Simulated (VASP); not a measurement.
Given:

```
ZrSe2
1.0
    1.90209    -3.29452     0.00000
    1.90209     3.29452     0.00000
    0.00000     0.00000     6.64440
Zr Se
1 2
Direct
  0.00000   0.00000   0.00000
  0.33333   0.66667   0.23783
  0.66667   0.33333   0.76217
```

All values below come from PBE GGA, VASP's PBE PAW potentials (set 64) (plane waves; VASP). Settings: 480 eV cut-off, 6×6×4 Γ-centred mesh, Gaussian smearing of 0.050 eV, potentials Zr_sv Se.

Without a dispersion term in the relaxation, distances and binding between the weakly bound layers, chains or molecules are unreliable, and so is what depends on them.

Each row applies one change to this cell, which was relaxed at other settings and keeps the small stress of the first row; at a fixed cut-off the stress holds a Pulay part, so it need not integrate to ΔE exactly. Stress is in GPa, positive when the cell is compressed; gaps are those on the k-mesh, and 0.00 means metallic.

```csv
change,ΔE (meV/atom),σxx,σyy,σzz,"largest shear component, with its sign (GPa)",gap (eV)
none,0.0,0.12,0.12,0.16,0.00,0.39
biaxial strain of -4.0 % in the xy plane,[?],[?],[?],[?],[?],[?]
shear strain γ_xy = -1.0 %,0.4,0.13,0.13,0.17,0.46,0.36
isotropic strain of +0.5 %,1.0,-0.96,-0.96,-0.80,0.00,0.42
isotropic strain of -1.5 %,14.4,3.84,3.84,3.46,0.00,0.31
biaxial strain of +0.5 % in the xy plane,0.5,-0.72,-0.72,-0.33,0.00,0.43
shear strain γ_xy = +4.0 % with the ions relaxed,[?],[?],[?],[?],[?],[?]
```

Q: Fill in the missing entries.

A: 
- shear strain γ_xy = +4.0 % with the ions relaxed, ΔE (meV/atom): 5.5
- shear strain γ_xy = +4.0 % with the ions relaxed, σxx: 0.11
- shear strain γ_xy = +4.0 % with the ions relaxed, σyy: 0.24
- shear strain γ_xy = +4.0 % with the ions relaxed, σzz: 0.15
- shear strain γ_xy = +4.0 % with the ions relaxed, largest shear component, with its sign (GPa): -1.59
- shear strain γ_xy = +4.0 % with the ions relaxed, gap (eV): 0.22
- biaxial strain of -4.0 % in the xy plane, ΔE (meV/atom): 54.5
- biaxial strain of -4.0 % in the xy plane, σxx: 8.23
- biaxial strain of -4.0 % in the xy plane, σyy: 8.23
- biaxial strain of -4.0 % in the xy plane, σzz: 5.34
- biaxial strain of -4.0 % in the xy plane, largest shear component, with its sign (GPa): 0.00
- biaxial strain of -4.0 % in the xy plane, gap (eV): 0.01

Failed runs are left out, and for metals the shear rows, which the mesh's noise covers.

The compound is ZrSe2 in the 1T layered structure.
